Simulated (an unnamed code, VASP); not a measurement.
# Cross-check of TaTlF3 between VASP and the unnamed code, part 2 of 2

Wanted: the spread between two codes on one cell, functional and k mesh. The cell is generated by rule, not measured, and may not be a known phase. The cell is taken from a series of runs on this material, whose earlier steps may have relaxed, scaled, displaced or heated it; both programs get it as it stands.

VASP 6.6.1 and the unnamed code.

So far: Set-up; VASP: relaxation of cell and atoms, PBEsol.

The structure was built from a prototype and need not be the compound's stable phase.

### Step 3. The unnamed code: relaxation of cell and atoms, PBEsol

Level of this step: the unnamed code beside VASP: Kohn-Sham DFT, plane waves, PBEsol (unnamed code).

The unnamed code runs on its default PAW (the set named soft_2) files.

The same cell, functional, mesh and smearing now go to the unnamed code, which takes its cutoff from its data sets.

input.yaml reads:

```yaml
crystal:
  lattice:
    - [4.4154, 0.0, 0.0]
    - [0.0, 4.4154, 0.0]
    - [0.0, 0.0, 4.4154]
  atoms:
    - { symbol: Tl, position: [0.0, 0.0, 0.0] }
    - { symbol: Ta, position: [0.5, 0.5, 0.5] }
    - { symbol: F, position: [0.5, 0.5, 0.0] }
    - { symbol: F, position: [0.5, 0.0, 0.5] }
    - { symbol: F, position: [0.0, 0.5, 0.5] }
kpoints:
  mp_grid: { grid: [6, 6, 6] }
hamiltonian:
  xc: pbesol
scf:
  occupations: { method: fermi_dirac, width: 0.02 }
relax:
  f_tol: 0.01
  max_steps: 80
  cell: {}
```

Launch:

```console
$ dft run input.yaml --threads 4 --pin off --max-ram 9216MiB --backend cpu --events-out ev --progress --plain --runs-dir out
```

Numbers of over 12 decimals in the logs are rounded to 6 here.

Log:

```text
Engine: dft, aarch64-unknown-linux-gnu
Pseudopotentials: kind: paw
Pseudopotential: Tl, paw, valence charge 13, recommended cutoff 420 eV (normal), Tl.paw
Pseudopotential: Ta, paw, valence charge 13, recommended cutoff 420 eV (normal), Ta.paw
Pseudopotential: F, paw, valence charge 7, recommended cutoff 420 eV (normal), F.paw
Functional definition: PBEsol
  exchange = pbesol_x
  correlation = pbesol_c
Crystal: 5 atoms, lattice volume = 86.082 Å³
Basis set: ecut = 420 eV, 1743 PW (Γ), exchange–correlation on 60×60×60 points (8 copies of the dense FFT grid, shifted against one another)
Bands: 29, of which v1, the nominal top of the filled ones, is band 24 counted from 1 (23 counted from 0)
Symmetry: 48 space group operations
Space group: Pm-3m (ITA 221), of the structure as read, at distance tolerance 4.4e-5 Å
k-points: 20 of 216
Non-local potential: Tl, projectors of the file, l = 0: 2, l = 1: 2, l = 2: 2, l = 3: 1
Non-local potential: Ta, projectors of the file, l = 0: 3, l = 1: 2, l = 2: 2, l = 3: 1
Non-local potential: F, projectors of the file, l = 0: 2, l = 1: 2, l = 2: 1
PAW form: soft (Blöchl's): semilocal exchange-correlation on the pseudo side does not see the compensation charge
PAW frozen core: Tl, regenerated for the run's functional, and the local potential with it (the file was generated under x = pbe(κ = 0.804, μ = 0.219515), c = pbe(β = 0.066725))
PAW frozen core: Ta, regenerated for the run's functional, and the local potential with it (the file was generated under x = pbe(κ = 0.804, μ = 0.219515), c = pbe(β = 0.066725))
PAW frozen core: F, regenerated for the run's functional, and the local potential with it (the file was generated under x = pbe(κ = 0.804, μ = 0.219515), c = pbe(β = 0.066725))
PAW one-centre angular grid: Tl, 590 points (default); XC on 64 Gauss nodes
PAW one-centre angular grid: Ta, 590 points (default); XC on 64 Gauss nodes
PAW one-centre angular grid: F, 110 points (default); XC on 64 Gauss nodes
Initial density: superposition of atomic densities (neutral atoms: chi_scale 0, normalization atom), corrected by the library's trained network
Initial wavefunctions: pseudopotential atomic-orbital guess
Functional: x = pbesol(κ = 0.804, μ = 0.123457), c = pbesol(β = 0.046)
SCF iter   1: F=—  HF=-23502.511912 eV  |F-HF|=—  |Δ(HF+E_count)|=         —  Δρ=1.63e-2  dr2=1.69e-1  ethr=1.77e-3  ⟨swp⟩=6.1  Hψ=2494  notcnv=0
preconditioner: auto → Kerker (q_TF=auto, 2.467 Å⁻¹)  [metal: Δε(μ)=0.070 eV  Ē_g=9.771 eV  σ=0.020 eV  W_gap=0.49  n_scr=26 (ndim 8)  ℏωp=23.0 eV  f_vac=0.010  D(μ)=6.97/eV (n_scr^D=80)]
SCF iter   2: F=—  HF=-23502.472258 eV  |F-HF|=—  |Δ(HF+E_count)|=   3.97e-2  Δρ=4.03e-3  dr2=2.00e-2  ethr=3.59e-4  ⟨swp⟩=2.1  Hψ=997  notcnv=0  defer=3
SCF iter   3: F=—  HF=-23502.467871 eV  |F-HF|=—  |Δ(HF+E_count)|=   4.39e-3  Δρ=1.55e-3  dr2=3.76e-3  ethr=4.26e-5  ⟨swp⟩=2.0  Hψ=902  notcnv=0  defer=5
SCF iter   4: F=—  HF=-23502.467111 eV  |F-HF|=—  |Δ(HF+E_count)|=   7.60e-4  Δρ=3.64e-4  dr2=1.35e-4  ethr=8.00e-6  ⟨swp⟩=2.0  Hψ=745  notcnv=0  defer=5
SCF iter   5: F=—  HF=-23502.467100 eV  |F-HF|=—  |Δ(HF+E_count)|=   1.09e-5  Δρ=9.42e-5  dr2=6.46e-6  ethr=2.87e-7  ⟨swp⟩=2.3  Hψ=865  notcnv=0  defer=5
SCF iter   6: F=—  HF=-23502.467296 eV  |F-HF|=—  |Δ(HF+E_count)|=   1.95e-4  Δρ=2.26e-5  dr2=2.83e-7  ethr=1.38e-8  ⟨swp⟩=2.0  Hψ=1048  notcnv=0  defer=5
SCF iter   7: F=-23502.467296 eV  HF=-23502.467296 eV  |F-HF|=3.53e-10  |Δ(HF+E_count)|=   1.42e-7  Δρ=4.57e-6  dr2=1.59e-8  ethr=2.13e-10  ⟨swp⟩=4.0  Hψ=1902  notcnv=0
SCF 1 converged in 7 iterations: F = -23502.467296 eV  dr2 = 1.59e-8
  greatest PAW one-centre occupation: 1.000 electrons in one spin orbital (limit 2), on the Ta atom at site 1 (counted from 0), in its partial waves of l = 0
relax step   1: F+E_penalty+E_count = -23502.46729598 eV  Δ(F+E_penalty+E_count) = +0.000e0 eV  max|allowed force component| = 2.572e-29 eV/Å  Δτ_max = 0.0000 Å  P = -8.797 GPa  Ω = 86.082 Å³  (7 SCF iters, dr2 threshold 1.00e-7 eV, accepted)
[...]
relax step   4: F+E_penalty+E_count = -23502.77419885 eV  Δ(F+E_penalty+E_count) = -1.075e-3 eV  max|allowed force component| = 6.111e-29 eV/Å  Δτ_max = 0.0000 Å  P = -0.009 GPa  Ω = 76.964 Å³  energy of the carried Pulay correction = +2.970e-2 eV  (6 SCF iters, dr2 threshold 2.59e-7 eV, accepted)
[...]
relax step   5: F+E_penalty+E_count = -23502.75945392 eV  Δ(F+E_penalty+E_count) = +1.474e-2 eV  max|allowed force component| = 3.545e-29 eV/Å  Δτ_max = 0.0000 Å  P = -0.464 GPa  Ω = 76.964 Å³  stress off target by 4.64e-1 GPa  SCF on the basis re-selected at this cell (its energy is not comparable with the rows above)  (6 SCF iters)
[...]
relax step   6: F+E_penalty+E_count = -23502.76109896 eV  Δ(F+E_penalty+E_count) = -1.645e-3 eV  max|allowed force component| = 4.155e-30 eV/Å  Δτ_max = 0.0000 Å  P = +0.005 GPa  Ω = 76.619 Å³  energy of the carried Pulay correction = +1.149e-3 eV  (6 SCF iters, dr2 threshold 5.00e-7 eV, accepted)
[...]
relax step   7: F+E_penalty+E_count = -23502.75983598 eV  Δ(F+E_penalty+E_count) = +1.263e-3 eV  max|allowed force component| = 4.207e-30 eV/Å  Δτ_max = 0.0000 Å  P = -0.017 GPa  Ω = 76.619 Å³  stress off target by 1.68e-2 GPa  SCF on the basis re-selected at this cell (its energy is not comparable with the rows above)  (6 SCF iters)
basis re-selected at this cell: Δ(F+E_penalty+E_count) = +1.263e-3 eV, ΔP = -0.022 GPa vs the last step (what re-selecting the basis moved, of the pressure what is left beyond the Pulay correction that the steps carried, after the strain that the cell walked since its last selection, with what the two solves' SCF thresholds leave and, on support functions, any second-order correction that the steps lacked; it is no m [...]
SCF converged after 6 iterations
Free energy (F): -23502.759836 eV
Harris-Foulkes:  -23502.759836 eV  (|F-HF|=7.28e-12)
Internal energy: -23502.752085 eV  (E = F + TS)
E sigma→0 (E₀):  -23502.755960 eV
Entropy (-TS):   -0.007751 eV (-1.550 meV/atom)
Fermi energy:    11.678769 eV
--- Per-component energies (eV) ---
  E_band       = -261.776961
  E_kinetic    = 1317.408421
  E_local      = -3331.781866  (includes V_loc(G=0)·N_el)
  E_nonlocal   = 557.215911
  E_hartree    = 1212.534039
  E_xc         = -679.842593
  E_vxc        = -647.730810  (∫ρ·V_xc dr)
  E_paw        = -18868.237080  (= ΣΔE_a)
  E_vpaw       = -581.962754  (= ΣTr[D̂ρ^β])
  E_aug_tail   = 0.006193  (compensation charges beyond the density's cutoff)
  E_ewald      = -3710.434349
  E_core_change = 0.379239  (= ΣΔE_core)
  E_smearing   = -0.007751  (= −TS)
  E_closure    = 0.000000  (closes the sum)
  Σ components = -23502.759836   (vs F -23502.759836, Δ=0.00e0)
--- Forces (eV/Å), atoms counted from 1 ---
  atom   1  Tl     0.00000000    -0.00000000     0.00000000
  atom   2  Ta    -0.00000000     0.00000000     0.00000000
  atom   3  F     -0.00000000    -0.00000000     0.00000000
  atom   4  F     -0.00000000    -0.00000000    -0.00000000
  atom   5  F     -0.00000000    -0.00000000    -0.00000000
  max |Σ_I F_I| component: 1.63e-29 eV/Å
--- Stress (GPa, compression-positive) ---
       -0.016803      -0.000000      -0.000000
       -0.000000      -0.016803      -0.000000
       -0.000000      -0.000000      -0.016803
  P = ⅓ Tr σ = -0.0168 GPa (-0.168 kbar)
--- Relaxed structure (5 steps of the walk, 5 accepted, 2 SCFs on fresh bases) ---
  F+E_penalty+E_count = -23502.75983598 eV   max|allowed force component| = 4.207e-30 eV/Å   (the final SCF, on the basis selected at the relaxed cell)
  cell:  # Å, volume = 76.6185 Å³
    - [4.247283, 0, 0]
    - [0, 4.247283, 0]
    - [0, 0, 4.247283]
  atoms:
    - { symbol: Tl, position: [0, 0, 0] }
    - { symbol: Ta, position: [0.5, 0.5, 0.5] }
    - { symbol: F, position: [0.5, 0.5, 0] }
    - { symbol: F, position: [0.5, 0, 0.5] }
    - { symbol: F, position: [0, 0.5, 0.5] }
```

Elapsed: 5.8 s, on 4 threads of Arm Neoverse V1, shared host; peak memory 0.39 GiB.

### Step 4. Side by side

Known differences besides the potentials themselves: the data sets hold 47 valence electrons in the unnamed code (on its default PAW (the set named soft_2) files) and 45 in VASP; the cutoff is 420 eV in the unnamed code and 600 eV in VASP; the unnamed code makes its cores anew for this functional, VASP keeps those of its PBE data sets; the unnamed code adds a Pulay correction to the stress that steers its cell, VASP none. Total energies have different zeros and are not compared.

Both answers:

```csv
quantity,unnamed code,VASP,difference
volume (Å³),76.62,76.50,+0.16 %
"edge a after relaxation, in the typed setting (Å)",4.247,4.245,+0.05 %
```

### Step 5. Results

```json
{
 "difference in volume (relaxation of cell and atoms, PBEsol)": "0.16 %"
}
```

The difference in volume is 0.16 % (relaxation of cell and atoms, PBEsol), within the 1.2 % picked in this series as the mark of a large difference, as far as the stopping tolerances let one tell. The data sets hold unlike numbers of valence electrons (47 in the unnamed code and 45 in VASP), so part of the differences may come from the potentials. Such differences can come from data sets, numerical settings and the points named under the comparisons, not from the functional's error against experiment.

[Lines on the potential files, build, host, timing and source positions are cut from VASP's logs without a mark.]

[Logs are printed without paths, hosts, clocks, repeated set-up lines and the standing remarks that a program may print on its own settings, such as how far it seeks lower states.]

[Hosts, paths, dates, database ids (printed as entryN), source tags and the programs' standing remarks are cut or masked in the printed files.]

[VASP runs that did not converge can be left out without a line of their own.]
